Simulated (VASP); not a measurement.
# CeSiPt3 with PBE + U: from relaxation to properties, part 8 of 10

Aim: relax CeSiPt3 with PBE + U, compute its properties on that cell and hold them against experiment. The start is a computed cell from the Materials Project.

VASP 6.6.1, plane waves and PAW; the level of theory is named at each step.

Still holding for the runs below: This run allows spin, but its moments start at zero, where symmetry between the spins tends to hold them, although Ce can carry a moment. The k-mesh is coarse for a metal. DFT+U on an f shell has many metastable occupations, and no search among them was made.

So far. Step 8 (Density, ELF and potential (PBE + U)): In this run the pressure is -0.02 GPa, small enough to go on. Step 9 (Band structure (PBE + U)): There is no gap at this level.

### 10. Total and projected DOS (PBE + U)

Level of this step: PBE, DFT+U (Ce f 7 eV), zero-moment start; plane waves and PAW (Ce, Si, Pt) (VASP).

A density of states needs more k-points than a total energy; ISMEAR = -5 takes tetrahedra, and LORBIT projects the states on the PAW spheres. The mesh is finer than in the run before.

INCAR

```
SYSTEM = CeSiPt3
PREC = Accurate
ENCUT = 400
EDIFF = 1E-06
NELM = 150
ISMEAR = -5
SIGMA = 0.2
LREAL = .FALSE.
ALGO = Normal
GGA = PE
NBANDS = 40
ISPIN = 2
MAGMOM = -0 0 0 0 0
LDAU = .TRUE.
LDAUTYPE = 2
LDAUL = 3 -1 -1
LDAUU = 7 0 0
LDAUJ = 0 0 0
LDAUPRINT = 1
LASPH = .TRUE.
LMAXMIX = 6
AMIX = 0.2
BMIX = 1E-04
AMIX_MAG = 0.8
BMIX_MAG = 1E-04
LORBIT = 11
LWAVE = .FALSE.
LCHARG = .FALSE.
KPAR = 8
NEDOS = 2001
```

POSCAR

```
CeSiPt3
1.0
    4.0691992022      0.0000000000      0.0000000000
    0.0000000000      4.0691992022      0.0000000000
    0.0000000000      0.0000000000      5.5232281256
Ce Si Pt
1 1 3
Direct
    0.5000000000      0.5000000000      0.7321907430
    0.0000000000      0.0000000000      0.0056179126
    0.5000000000      0.0000000000      0.2373547345
    0.0000000000      0.5000000000      0.2373547345
    0.0000000000      0.0000000000      0.5878818655
```

KPOINTS

```
Automatic mesh
0
Gamma
7 7 5
0 0 0
```

PAW data sets: Ce, Si and Pt (PBE family, release 64).

Command:

```
mpirun -np 8 vasp_std
```

What it wrote:

```text
[... set-up lines as in an earlier step ...]
 entering main loop
       N       E                     dE             d eps       ncg     rms          rms(c)
DAV:   1     0.333900880588E+03    0.33390E+03   -0.16236E+04  4824   0.105E+03
DAV:   2    -0.164799766875E+01   -0.33555E+03   -0.28143E+03  5264   0.257E+02
DAV:   3    -0.351724418867E+02   -0.33524E+02   -0.31771E+02  5696   0.841E+01
DAV:   4    -0.364235365155E+02   -0.12511E+01   -0.12443E+01  6832   0.150E+01
DAV:   5    -0.364856658898E+02   -0.62129E-01   -0.62294E-01  7744   0.244E+00    0.207E+01
DAV:   6    -0.330901930680E+02    0.33955E+01   -0.62897E+00  6008   0.130E+01    0.124E+01
DAV:   7    -0.327095355741E+02    0.38066E+00   -0.16410E+00  6648   0.105E+01    0.868E+00
DAV:   8    -0.323873613133E+02    0.32217E+00   -0.10729E+00  7368   0.937E+00    0.652E+00
DAV:   9    -0.323003714752E+02    0.86990E-01   -0.26139E-01  6448   0.355E+00    0.338E+00
DAV:  10    -0.322931569187E+02    0.72146E-02   -0.42307E-02  7744   0.124E+00    0.149E+00
DAV:  11    -0.322926292675E+02    0.52765E-03   -0.31708E-02  6152   0.126E+00    0.441E-01
DAV:  12    -0.322958061833E+02   -0.31769E-02   -0.42402E-03  7448   0.350E-01    0.340E-01
DAV:  13    -0.322974390283E+02   -0.16328E-02   -0.14172E-03  6608   0.302E-01    0.149E-01
DAV:  14    -0.322986205778E+02   -0.11815E-02   -0.68705E-04  8160   0.135E-01    0.193E-01
DAV:  15    -0.322980877977E+02    0.53278E-03   -0.34682E-04  6976   0.916E-02    0.123E-01
DAV:  16    -0.322986641997E+02   -0.57640E-03   -0.27422E-04  6752   0.116E-01    0.812E-02
DAV:  17    -0.322989311695E+02   -0.26697E-03   -0.11100E-04  7168   0.687E-02    0.615E-02
DAV:  18    -0.322991317333E+02   -0.20056E-03   -0.16857E-04  6480   0.926E-02    0.314E-02
DAV:  19    -0.322991583819E+02   -0.26649E-04   -0.57166E-05  7784   0.456E-02    0.121E-02
DAV:  20    -0.322991642047E+02   -0.58228E-05   -0.69185E-06  5984   0.111E-02    0.926E-03
DAV:  21    -0.322991557723E+02    0.84324E-05   -0.53443E-06  5312   0.146E-02    0.468E-03
DAV:  22    -0.322991547238E+02    0.10485E-05   -0.89538E-07  3192   0.578E-03    0.204E-03
DAV:  23    -0.322991552145E+02   -0.49068E-06   -0.23505E-07  2632   0.359E-03
   1 F= -.32299155E+02 E0= -.32299155E+02  d E =0.000000E+00  mag=    -0.0000
 -----------------------------------------------------------------------------
|                                                                             |
|           W    W    AA    RRRRR   N    N  II  N    N   GGGG   !!!           |
|           W    W   A  A   R    R  NN   N  II  NN   N  G    G  !!!           |
|           W    W  A    A  R    R  N N  N  II  N N  N  G       !!!           |
|           W WW W  AAAAAA  RRRRR   N  N N  II  N  N N  G  GGG   !            |
|           WW  WW  A    A  R   R   N   NN  II  N   NN  G    G                |
|           W    W  A    A  R    R  N    N  II  N    N   GGGG   !!!           |
|                                                                             |
|     Tetrahedron method does not include variations of the Fermi             |
|     occupations, so forces and stress will be inaccurate. We suggest        |
|     using a different smearing scheme ISMEAR = 1 or 2 for metals in         |
|     relaxations.                                                            |
|                                                                             |
 -----------------------------------------------------------------------------
```

It took 28 s on 8 MPI ranks of Intel Xeon 6975P-C (Granite Rapids), shared host; peak memory 2.4 GiB.

From OUTCAR (step 10):

```text
   k-points           NKPTS =     30   k-points in BZ     NKDIM =     30   number of bands    NBANDS=     40

   NELECT =      46.0000    total number of electrons

atom =   1  type =  1  l = 3

 onsite density matrix

spin component  1

  0.0594  0.0000 -0.0507 -0.0000 -0.0000  0.0000 -0.0000
  0.0000  0.0128  0.0000  0.0000  0.0000 -0.0000 -0.0000
 -0.0507  0.0000  0.0792  0.0000 -0.0000  0.0000  0.0000
 -0.0000  0.0000  0.0000  0.0133  0.0000  0.0000 -0.0000
 -0.0000  0.0000 -0.0000  0.0000  0.0792  0.0000  0.0507
  0.0000 -0.0000  0.0000  0.0000  0.0000  0.0190 -0.0000
 -0.0000 -0.0000  0.0000 -0.0000  0.0507 -0.0000  0.0594

spin component  2

  0.0594  0.0000 -0.0507 -0.0000 -0.0000  0.0000 -0.0000
  0.0000  0.0128  0.0000  0.0000  0.0000 -0.0000 -0.0000
 -0.0507  0.0000  0.0792  0.0000  0.0000  0.0000  0.0000
 -0.0000  0.0000  0.0000  0.0133  0.0000  0.0000 -0.0000
 -0.0000  0.0000  0.0000  0.0000  0.0792 -0.0000  0.0507
  0.0000 -0.0000  0.0000  0.0000 -0.0000  0.0190 -0.0000
 -0.0000 -0.0000  0.0000 -0.0000  0.0507 -0.0000  0.0594

 occupancies and eigenvectors

  o =  0.0128  v =  0.0000 -1.0000 -0.0000  0.0000  0.0000 -0.0000 -0.0000  0.0000  0.0000  0.0000  0.0000  0.0000  0.0000  0.0000      0.0000  0.0000  0.0000  0.0000  0.0000  0.0000  0.0000  0.0000  0.0000  0.0000  0.0000  0.0000  0.0000  0.0000
  o =  0.0128  v =  0.0000  0.0000  0.0000  0.0000  0.0000  0.0000  0.0000  0.0000 -1.0000  0.0000 -0.0000  0.0000  0.0000 -0.0000      0.0000  0.0000  0.0000  0.0000  0.0000  0.0000  0.0000  0.0000  0.0000  0.0000  0.0000  0.0000  0.0000  0.0000
  o =  0.0133  v =  0.0000  0.0000 -0.0000  1.0000 -0.0000  0.0000  0.0000  0.0000  0.0000  0.0000  0.0000  0.0000  0.0000  0.0000      0.0000  0.0000  0.0000  0.0000  0.0000  0.0000  0.0000  0.0000  0.0000  0.0000  0.0000  0.0000  0.0000  0.0000
  o =  0.0133  v =  0.0000  0.0000  0.0000  0.0000  0.0000  0.0000  0.0000  0.0000  0.0000  0.0000 -1.0000  0.0000 -0.0000 -0.0000      0.0000  0.0000  0.0000  0.0000  0.0000  0.0000  0.0000  0.0000  0.0000  0.0000  0.0000  0.0000  0.0000  0.0000
  o =  0.0177  v = -0.7718  0.0000 -0.6359 -0.0000 -0.0000  0.0000 -0.0000  0.0000  0.0000  0.0000  0.0000  0.0000  0.0000  0.0000      0.0000  0.0000  0.0000  0.0000  0.0000  0.0000  0.0000  0.0000  0.0000  0.0000  0.0000  0.0000  0.0000  0.0000
  o =  0.0177  v =  0.0000  0.0000  0.0000 -0.0000 -0.6359 -0.0000  0.7718  0.0000  0.0000  0.0000  0.0000  0.0000  0.0000  0.0000      0.0000  0.0000  0.0000  0.0000  0.0000  0.0000  0.0000  0.0000  0.0000  0.0000  0.0000  0.0000  0.0000  0.0000
  o =  0.0177  v =  0.0000  0.0000  0.0000  0.0000  0.0000  0.0000  0.0000 -0.7718  0.0000 -0.6359 -0.0000 -0.0000  0.0000 -0.0000      0.0000  0.0000  0.0000  0.0000  0.0000  0.0000  0.0000  0.0000  0.0000  0.0000  0.0000  0.0000  0.0000  0.0000
  o =  0.0177  v =  0.0000  0.0000  0.0000  0.0000  0.0000  0.0000  0.0000  0.0000 -0.0000  0.0000 -0.0000 -0.6359  0.0000  0.7718      0.0000  0.0000  0.0000  0.0000  0.0000  0.0000  0.0000  0.0000  0.0000  0.0000  0.0000  0.0000  0.0000  0.0000
  o =  0.0190  v =  0.0000 -0.0000  0.0000 -0.0000 -0.0000  1.0000  0.0000  0.0000  0.0000  0.0000  0.0000  0.0000  0.0000  0.0000      0.0000  0.0000  0.0000  0.0000  0.0000  0.0000  0.0000  0.0000  0.0000  0.0000  0.0000  0.0000  0.0000  0.0000
  o =  0.0190  v =  0.0000  0.0000  0.0000  0.0000  0.0000  0.0000  0.0000  0.0000 -0.0000 -0.0000  0.0000 -0.0000 -1.0000  0.0000      0.0000  0.0000  0.0000  0.0000  0.0000  0.0000  0.0000  0.0000  0.0000  0.0000  0.0000  0.0000  0.0000  0.0000
  o =  0.1209  v = -0.6359  0.0000  0.7718  0.0000  0.0000 -0.0000  0.0000  0.0000  0.0000  0.0000  0.0000  0.0000  0.0000  0.0000      0.0000  0.0000  0.0000  0.0000  0.0000  0.0000  0.0000  0.0000  0.0000  0.0000  0.0000  0.0000  0.0000  0.0000
  o =  0.1209  v =  0.0000 -0.0000 -0.0000  0.0000  0.7718  0.0000  0.6359  0.0000  0.0000  0.0000  0.0000  0.0000  0.0000  0.0000      0.0000  0.0000  0.0000  0.0000  0.0000  0.0000  0.0000  0.0000  0.0000  0.0000  0.0000  0.0000  0.0000  0.0000
  o =  0.1209  v =  0.0000  0.0000  0.0000  0.0000  0.0000  0.0000  0.0000 -0.6359  0.0000  0.7718  0.0000  0.0000 -0.0000  0.0000      0.0000  0.0000  0.0000  0.0000  0.0000  0.0000  0.0000  0.0000  0.0000  0.0000  0.0000  0.0000  0.0000  0.0000
  o =  0.1209  v =  0.0000  0.0000  0.0000  0.0000  0.0000  0.0000  0.0000  0.0000  0.0000 -0.0000  0.0000  0.7718 -0.0000  0.6359      0.0000  0.0000  0.0000  0.0000  0.0000  0.0000  0.0000  0.0000  0.0000  0.0000  0.0000  0.0000  0.0000  0.0000

 E-fermi :   9.8723

 spin component 1
 k-point     1 :       0.0000    0.0000    0.0000
  band No.  band energies     occupation
    ...
     19       7.9786      1.00000
     20       8.1742      1.00000
     21       8.3417      1.00000
     22       9.5752      1.00000
     23       9.8561      0.79063
     24       9.8561      0.00347
     25      10.3225      0.00000
     26      10.3225      0.00000
     27      10.5359      0.00000
     28      10.9776      0.00000
    ...

 k-point     2 :       0.1429    0.0000    0.0000
  band No.  band energies     occupation
    ...
     19       7.8516      1.00000
     20       8.0717      1.00000
     21       8.6080      1.00000
     22       8.8060      1.00000
     23       9.3590      1.08132
     24      10.1679     -0.00024
     25      10.2764      0.00000
     26      10.4061      0.00000
     27      10.6066      0.00000
     28      10.9646      0.00000
    ...

  Total        0.0661195      0.0661195      0.3150229      0.0000000      0.0000000      0.0000000
  in kB        1.1583217      1.1583217      5.5187644      0.0000000      0.0000000      0.0000000
  external PRESSURE =       2.6118026 kB  Pullay stress =       0.0000000 kB

 POSITION                                       TOTAL-FORCE (eV/Angst)
 -----------------------------------------------------------------------------------
      2.03460      2.03460      4.04406         0.000000     -0.000000     -0.033056
      0.00000      0.00000      0.03103         0.000000      0.000000     -0.004738
      2.03460      0.00000      1.31096         0.000000      0.000000     -0.007942
      0.00000      2.03460      1.31096        -0.000000      0.000000     -0.007942
      0.00000      0.00000      3.24701         0.000000      0.000000      0.053678
 -----------------------------------------------------------------------------------
    total drift:                               -0.000000      0.000000      0.000406

  FREE ENERGIE OF THE ION-ELECTRON SYSTEM (eV)
  ---------------------------------------------------
  free  energy   TOTEN  =       -32.2991552145 eV

  energy  without entropy=      -32.2991552145  energy(sigma->0) =      -32.29915521

 magnetization (x)
# of ion       s       p       d       f       tot
--------------------------------------------------
    1       -0.000   0.000   0.000  -0.000  -0.000
    2       -0.000   0.000   0.000   0.000   0.000
    3        0.000  -0.000   0.000   0.000   0.000
    4        0.000  -0.000   0.000   0.000   0.000
    5        0.000  -0.000   0.000   0.000   0.000
--------------------------------------------------
tot         -0.000  -0.000   0.000  -0.000  -0.000

[... 6 parts as in an earlier step ...]

[... 15 further parts left out ...]
```

With tetrahedra the forces and stress of a metal are not exact derivatives of the energy.

Numbers from this step:

- SCF cycles: 23
- irreducible k-points: 30
- free energy (TOTEN): -32.30 eV
- Fermi energy: 9.872 eV
- pressure: 0.2612 GPa
- DOS at the Fermi level: 2.823 states/eV/cell

The density of states has structure finer than the step of the table below, so its rows give means over 0.5 eV, whole bins alone (the curve runs from -12.0 to 1.03 eV). Peaks (eV: height): total -4.58: 9.03, -4.21: 10.2, -2.51: 16.4, 0.44: 15.5; Pt d -4.21: 7.50, -3.84: 7.10, -2.51: 11.9, -1.92: 6.81; Ce f 0.44: 12.3; Pt p -2.51: 0.803, -1.33: 0.531, -0.30: 0.692, 0.51: 0.434; Ce d -2.51: 0.604, -0.37: 0.456, 0.51: 0.606, 0.96: 0.588.

States under -12.0 eV and over 1.0 eV are left out; both spin channels agree and are summed. Table of density of states by energy, zero at the Fermi level; means over each step; 7 of 8 lines; values in states/eV/cell:

```tsv
energy (eV)	total	Pt d	Ce f	Pt p	Ce d	Pt s	Si p
-11.5	0	0	0	0	0	0	0
-11.0	0.0597	0.00772	0	0.00108	0	0.0181	3.3e-4
-10.5	0.601	0.0817	5.1e-5	0.0223	7.3e-4	0.161	0.00457
-10.0	1.30	0.194	4.2e-4	0.0797	0.00483	0.265	0.00861
-9.5	1.78	0.305	0.00109	0.143	0.0152	0.239	0.00720
-9.0	0.264	0.0560	2.7e-4	0.0211	0.00388	0.0209	3.3e-4
-8.5	0	0	0	0	0	0	0
-8.0	0	0	0	0	0	0	0
-7.5	0.213	0.0592	1.2e-4	0.00814	0.00158	0.0521	0.0157
-7.0	1.56	0.570	0.00142	0.0486	0.0212	0.397	0.109
-6.5	2.45	0.986	0.00305	0.0913	0.0337	0.543	0.160
-6.0	2.68	1.19	0.00351	0.107	0.0410	0.464	0.183
-5.5	5.93	3.74	0.00981	0.191	0.111	0.412	0.323
-5.0	5.99	4.17	0.0143	0.177	0.130	0.304	0.0843
-4.5	7.12	5.11	0.0208	0.250	0.137	0.250	0.123
-4.0	8.28	6.11	0.0344	0.336	0.189	0.133	0.202
-3.5	6.53	4.90	0.0334	0.253	0.136	0.139	0.114
-3.0	6.98	5.29	0.0403	0.234	0.173	0.170	0.0891
-2.5	9.09	6.94	0.0793	0.319	0.277	0.237	0.110
-2.0	6.22	5.12	0.0843	0.169	0.0890	0.138	0.0343
-1.5	2.88	1.72	0.107	0.280	0.0907	0.139	0.0544
-1.0	1.89	0.861	0.0892	0.272	0.115	0.0712	0.0561
-0.5	2.35	0.677	0.331	0.367	0.227	0.0596	0.0626
0.0	3.27	0.667	1.17	0.396	0.247	0.0577	0.0690
0.5	9.31	1.30	6.33	0.301	0.397	0.0664	0.111
```

Force by atom:

```tsv
atom	x (eV/Å)	y (eV/Å)	z (eV/Å)	size
Ce1	0.0000	0.0000	-0.0331	0.0331
Si2	0.0000	0.0000	-0.0047	0.0047
Pt3	0.0000	0.0000	-0.0079	0.0079
Pt4	0.0000	0.0000	-0.0079	0.0079
Pt5	0.0000	0.0000	0.0537	0.0537
```

The finer mesh and the other smearing move the Fermi level by +0.01 eV from the 5×5×4 run, a small shift, which tests the Fermi level alone. Of the states within 0.3 eV of the Fermi level, the largest shares in the PAW spheres are Ce f 37 %, Pt d 21 % and Pt p 11 %. The rest lies in smaller channels or between the spheres.

(Continued in part 9 of 10.)

[Lines on the potential files, build, host, timing and source positions are cut from VASP's logs without a mark.]

[Logs are printed without paths, hosts, clocks, repeated set-up lines and the standing remarks that a program may print on its own settings, such as how far it seeks lower states.]

[Hosts, paths, dates, database ids (printed as entryN), source tags and the programs' standing remarks are cut or masked in the printed files.]

[A measured line is paired with the nearest computed mode of its activity, which favours agreement.]

[In band tables of VASP the shares of atoms and orbitals are scaled to a sum of 1 inside the atoms' spheres.]
